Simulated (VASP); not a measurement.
```
Si
1.0
    0.00000     2.71550     2.71550
    2.71550     0.00000     2.71550
    2.71550     2.71550     0.00000
Si
2
Direct
  0.00000   0.00000   0.00000
  0.25000   0.25000   0.25000
```

The base run (VASP): PBE GGA, plane waves, VASP's PBE PAW potentials (set 64). Run with 400 eV cut-off, 8×8×8 Γ-centred mesh, Gaussian smearing of 0.050 eV, potentials Si.

One setting is varied; ΔE counts from the most expensive setting. The base run took about 5 core-seconds. Times come from single runs on busy shared machines, so they are rough: good to a factor of about 2.

The pressure holds a Pulay error that dies out at high cut-offs, though not always steadily at low ones.

| setting | cost over the base run | electronic steps | ΔE (meV/atom) | pressure (GPa) |
|---|---|---|---|---|
| ENCUT = 150 | … | … | … | … |
| ENCUT = 200 | about 1/2 | 11 | 23.3 | 1.80 |
| base run | reference | 11 | 0.2 | 1.93 |
| ENCUT = 450 | within a factor of 2 | 11 | 0.1 | 1.94 |
| ENCUT = 700 | about 2 times | 11 | 0.0 | 1.95 |
| ENCUT = 750 | about 2 times | 11 | 0.0 | 1.95 |
| ENCUT = 800 | about 2 times | 11 | 0.0 | 1.95 |

Problem. Fill in the missing entries.

Solution. 
- ENCUT = 150, cost over the base run: about 1/3
- ENCUT = 150, electronic steps: 12
- ENCUT = 150, ΔE (meV/atom): 49.8
- ENCUT = 150, pressure (GPa): 1.90

Left out are runs that failed, have no time on record or changed the cell.

The compound is Si in the diamond structure. The cell was not relaxed at this level.
